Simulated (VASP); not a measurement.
Here is a VASP 6.6.1 calculation.

INCAR

```
SYSTEM = Ag5PS3Cl2
PREC     = Accurate       ! precision mode
ENCUT    = 520            ! plane-wave cutoff, eV
EDIFF    = 1E-7           ! SCF threshold, eV
ISMEAR   = 0              ! smearing method
SIGMA    = 0.05           ! smearing width, eV
LREAL    = .FALSE.        ! projectors in reciprocal space
LASPH    = .TRUE.         ! aspherical terms in the spheres
NELM     = 100            ! most SCF steps
ALGO     = Fast           ! electronic algorithm
ISIF     = 2              ! what is computed and relaxed
LWAVE    = .FALSE.        ! write WAVECAR
LCHARG   = .FALSE.        ! write CHGCAR
GGA      = PE             ! functional
NBANDS   = 57             ! bands
```

KPOINTS

```
regular mesh
0
G
  3 3 3
  0 0 0
```

Contents of POSCAR:

```
Ag5PS3Cl2
1.0
   -7.5616300000     -0.0720230000      0.0149370000
   -0.0126170000     -0.0012130000      6.3652760000
    0.0478520000      5.6614480000      3.1815580000
Cl Ag S P
2 5 3 1
Direct
    0.4900380000      0.3081140000      0.6102790000
    0.4771710000      0.9573580000      0.3529040000
    0.7773190000      0.6839660000      0.4000200000
    0.2207740000      0.0554070000      0.6260800000
    0.2120360000      0.7083280000      0.3799990000
    0.7918370000      0.0773410000      0.6043900000
    0.5198820000      0.3732330000      0.0144070000
    0.9892140000      0.1178540000      0.2996330000
    0.8162060000      0.6682570000      0.9654800000
    0.2345940000      0.6394120000      0.0268950000
    0.9955830000      0.4512220000      0.0097270000
```

Potentials or basis: VASP PAW PBE potentials, release 64 (Cl, Ag, S, P).

Run with:

```bash
$ cat potpaw_PBE.64/Cl/POTCAR potpaw_PBE.64/Ag/POTCAR potpaw_PBE.64/S/POTCAR potpaw_PBE.64/P/POTCAR > POTCAR
$ mpirun -np 1 vasp_std > vasp.out
```

Task: Estimate the band gap on the k mesh.

Result: 1.04 eV, indirect (least direct gap 1.32 eV).

Task: What does it give for the pressure?

Result: 0.8 GPa.

Task: Estimate the largest force.

Result: 6.127 eV/Å.

Forces in eV/Å, atoms in the order of the input:
```
Cl  -0.515  0.471  0.299
Cl  -0.629  0.087 -0.242
Ag  -0.064 -0.368 -0.194
Ag   0.229  0.200 -0.264
Ag   0.410 -0.203 -0.274
Ag   0.356 -0.015  0.400
Ag   0.127 -0.303  0.542
S   -0.113  1.082 -0.299
S    5.035  0.752  3.409
S    0.253  0.059 -0.462
P   -5.086 -1.763 -2.914
```

PBE gaps usually lie below the measured ones, often by a third to a half.

Time and hardware: the PBE single point behind this (11 atoms in its input) needed 5.3 min of wall time on one MPI rank of Intel Xeon Platinum 8559C (Emerald Rapids). The host was shared with other jobs, which can slow a run.
